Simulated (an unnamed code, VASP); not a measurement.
# Cross-check of Al34Ga20O81 (amorphous 37Ga2O3-63Al2O3 (mol %)) between VASP and the unnamed code, part 2 of 2

Wanted: the spread between two codes on one cell, functional and k mesh. Of the first pair: The structure shown is the start of the unnamed-code relaxation below; VASP solves that cell, so the two are compared at the walk's first step.

VASP 6.6.1 and the unnamed code.

So far. Step 3 (VASP: single point, PBE, start cell, pair 1): The run ends at a pressure of -4.89 GPa, with forces up to 0.28 eV/Å.

**4. Side by side**

Known differences besides the potentials themselves: fixed occupations in the unnamed code, narrow Gaussian smearing in VASP; the cutoff is 420 eV in the unnamed code and 520 eV in VASP (PREC = Accurate, projectors in real space). Total energies have different zeros and are not compared.

Forces on 10 of the 135 atoms, those with the largest forces and the largest differences (eV/Å; atoms numbered as in POSCAR):

| atom | unnamed code x, y, z | VASP x, y, z |
| --- | --- | --- |
| Ga13 | -0.042, -0.171, 0.152 | -0.035, -0.123, 0.106 |
| O67 | -0.237, 0.046, -0.118 | -0.187, 0.065, -0.085 |
| O85 | 0.011, -0.111, -0.053 | -0.044, -0.068, -0.044 |
| O92 | 0.239, -0.078, 0.097 | 0.242, -0.073, 0.095 |
| O102 | 0.036, 0.089, -0.307 | 0.037, 0.035, -0.274 |
| O105 | -0.033, 0.215, -0.131 | 0.004, 0.180, -0.129 |
| O107 | 0.021, -0.271, 0.069 | -0.018, -0.266, 0.072 |
| O112 | -0.172, 0.029, -0.030 | -0.114, -0.006, -0.019 |
| O119 | -0.209, 0.139, -0.037 | -0.167, 0.149, -0.072 |
| O132 | 0.043, 0.137, -0.220 | 0.050, 0.084, -0.210 |

The forces differ by 19 meV/Å r.m.s., which is 22.4 % of the r.m.s. force of 0.085 eV/Å (both taken over all components).

**5. The unnamed code: relaxation, PBE**

This run makes the geometry at which the two programs are then compared.

The structure compared here is the end of the unnamed-code relaxation.

This is the run of step 2 again, met here at its other cell.

**6. VASP: single point, PBE, relaxed atoms in a fixed cell, pair 2**

The same cell, functional and mesh now go to VASP, with its own data sets.

INCAR reads:

```
SYSTEM = Al34Ga20O81
PREC = Accurate
ENCUT = 600
EDIFF = 1E-06
NELM = 120
ISMEAR = 0
SIGMA = 0.01
LREAL = Auto
ALGO = Normal
GGA = PE
NBANDS = 518
LORBIT = 11
LWAVE = .FALSE.
LCHARG = .FALSE.
ISIF = 2
LASPH = .TRUE.
GGA_COMPAT = .FALSE.
EFERMI = MIDGAP
```

POSCAR reads:

```
Al34Ga20O81
1.0
   11.3445100000     -0.1258800000     -0.0742800000
   -0.1258800000     11.6353300000     -0.0530300000
   -0.0742800000     -0.0530300000     11.2356100000
Ga Al O
20 34 81
Direct
    0.6788900000      0.8356600000      0.4524900000
    0.2466400000      0.6407100000      0.3462700000
    0.3151900000      0.2063700000      0.3849200000
    0.5866000000      0.6229800000      0.8220100000
    0.0981500000      0.4025600000      0.7003100000
    0.8571100000      0.4028600000      0.8485500000
    0.2255400000      0.7714500000      0.1234600000
    0.5213600000      0.9074700000      0.7745400000
    0.7590300000      0.5200600000      0.3328000000
    0.4568200000      0.5865800000      0.0852100000
    0.1437700000      0.4670100000      0.1619100000
    0.3857700000      0.7806200000      0.5265000000
    0.3844300000      0.5188400000      0.6504600000
    0.8604400000      0.1327000000      0.0026100000
    0.4297900000      0.8843600000      0.0142000000
    0.9580300000      0.6507200000      0.2070200000
    0.8792400000      0.7086900000      0.7409600000
    0.7204200000      0.9329500000      0.9517900000
    0.3172500000      0.4331000000      0.8919200000
    0.3219600000      0.2091300000      0.1368500000
    0.9540400000      0.8264600000      0.0068100000
    0.1458200000      0.8850900000      0.4793800000
    0.8478000000      0.3862700000      0.1334200000
    0.0794500000      0.5857500000      0.9160900000
    0.3294000000      0.7181500000      0.8417600000
    0.4370500000      0.2997400000      0.5930700000
    0.1749100000      0.0020300000      0.0216100000
    0.7319700000      0.0194300000      0.6534500000
    0.0119400000      0.9514500000      0.2425800000
    0.6779000000      0.6024400000      0.5578900000
[... 99 atom lines left out ...]
    0.9597200000      0.6644400000      0.9911300000
    0.3102000000      0.8770900000      0.8611500000
    0.8032800000      0.3684400000      0.2845500000
    0.1979300000      0.2650100000      0.4880200000
    0.9018100000      0.6241300000      0.3686900000
    0.5929400000      0.2895800000      0.6096800000
```

KPOINTS reads:

```
Automatic mesh
0
Gamma
1 1 1
0 0 0
```

The projector-augmented-wave data sets are Ga_d, Al and O (PBE family, release 64).

On the command line:

```console
export OMP_NUM_THREADS=3
mpirun -np 1 vasp_gam
```

Numbers of over 12 decimals in the logs are rounded to 6 here.

Output:

```text
[... set-up lines as in an earlier step ...]
 entering main loop
       N       E                     dE             d eps       ncg     rms          rms(c)
DAV:   1     0.231338755776E+05    0.23134E+05   -0.34868E+05  1052   0.280E+03
DAV:   2     0.530529713183E+04   -0.17829E+05   -0.16829E+05  1036   0.867E+02
DAV:   3    -0.286811946457E+03   -0.55921E+04   -0.51964E+04  1444   0.360E+02
DAV:   4    -0.101119861889E+04   -0.72439E+03   -0.71291E+03  1464   0.136E+02
[...]
DAV:  17    -0.913399714966E+03   -0.80754E-05   -0.97781E-05  1216   0.376E-02    0.600E-03
DAV:  18    -0.913399716876E+03   -0.19101E-05   -0.29236E-05  1232   0.229E-02    0.399E-03
DAV:  19    -0.913399717315E+03   -0.43933E-06   -0.88466E-06   904   0.130E-02
   1 F= -.91339972E+03 E0= -.91339972E+03  d E =0.000000E+00
```

OUTCAR, selected parts (step 6):

```text
  Total      -29.9898509    -34.5719262    -31.3126362     -2.8903568     -1.1050675      0.5242991
  in kB      -32.4044281    -37.3554206    -33.8337150     -3.1230685     -1.1940400      0.5665121
  external PRESSURE =     -34.5311879 kB  Pullay stress =       0.0000000 kB

  FREE ENERGIE OF THE ION-ELECTRON SYSTEM (eV)
  ---------------------------------------------------
  free  energy   TOTEN  =      -913.3997173155 eV

  energy  without entropy=     -913.3997173155  energy(sigma->0) =     -913.39971732

[... 1 part as in an earlier step ...]

[... 2 further parts left out ...]
[key lines of the parts left out:]
E-fermi :   5.1915
```

The run ends at a pressure of -3.45 GPa, with forces up to 0.073 eV/Å.

**7. Comparison**

What differs besides the data sets and the points named for the pairs above, as far as they apply: the cutoff is 420 eV in the unnamed code and 600 eV in VASP (PREC = Accurate, projectors in real space). Total energies have different zeros and are not compared.

Both answers:

| quantity | unnamed code | VASP | difference |
| --- | --- | --- | --- |
| pressure (GPa) | -3.39 | -3.45 | +0.06 |
| gap on the k mesh (eV) | 2.188 | 2.166 | +0.022 |

The largest component of a force difference here is 63 meV/Å. A gap on the mesh is an upper bound, since the band edges may lie between its points.

**8. Summary of results**

| Item | Value |
| --- | --- |
| r.m.s. force difference (single point, PBE, start cell, pair 1) | 19 meV/Å |
| r.m.s. force difference (single point, PBE, relaxed atoms in a fixed cell, pair 2) | 19 meV/Å |

In words: The r.m.s. force difference is 19 meV/Å (single point, PBE, start cell, pair 1), beyond the 12 meV/Å picked in this series as the mark of a large difference. What causes the difference of the single point, PBE, start cell, pair 1 pair stays open here. What causes the difference of the single point, PBE, relaxed atoms in a fixed cell, pair 2 pair stays open here. How closely two codes agree says nothing of how well the functional describes the real material.

[Lines on the potential files, build, host, timing and source positions are cut from VASP's logs without a mark.]

[Logs are printed without paths, hosts, clocks, repeated set-up lines and the standing remarks that a program may print on its own settings, such as how far it seeks lower states.]

[Hosts, paths, dates, database ids (printed as entryN), source tags and the programs' standing remarks are cut or masked in the printed files.]

[VASP runs that did not converge can be left out without a line of their own.]
